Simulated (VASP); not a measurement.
A convergence study with VASP on Sn (diamond): one setting is varied, all else stays as given below, so the limit is that of these other settings.

```yaml
crystal:
  lattice:
    - [0.00000, 3.24450, 3.24450]
    - [3.24450, 0.00000, 3.24450]
    - [3.24450, 3.24450, 0.00000]
  atoms:
    - { symbol: Sn, position: [0.00000, 0.00000, 0.00000] }
    - { symbol: Sn, position: [0.25000, 0.25000, 0.25000] }
```

The numbers are results of LDA (Ceperley-Alder, Perdew-Zunger), VASP's LDA PAW potentials (set 64) (plane waves; VASP), not measurements. The tightest run used: 550 eV cut-off, 16×16×16 Γ-centred mesh, tetrahedra with Blöchl corrections, potentials Sn_d.

```json
[
 {"setting": "3×3×3 mesh", "E (eV/atom)": "-4.1662", "pressure (GPa)": "1.18", "irreducible k-points": "4"},
 {"setting": "4×4×4 mesh", "E (eV/atom)": "-4.3667", "pressure (GPa)": "0.06", "irreducible k-points": "8"},
 {"setting": "5×5×5 mesh", "E (eV/atom)": "-4.4290", "pressure (GPa)": "-0.24", "irreducible k-points": "10"},
 {"setting": "6×6×6 mesh", "E (eV/atom)": "-4.4520", "pressure (GPa)": "-0.34", "irreducible k-points": "16"}
]
```

Task: These are the cheaper rows. Estimate the results at 16×16×16 mesh, and how far the last row shown lies from them.

Result: 
| quantity | tightest run | last row shown is off by |
|---|---|---|
| E (eV/atom) | -4.4712 | 0.0192 |
| pressure (GPa) | -0.35 | 0.01 |

The compound is Sn in the diamond structure, grey tin, stable below 13 °C. The cell was not relaxed at this level.
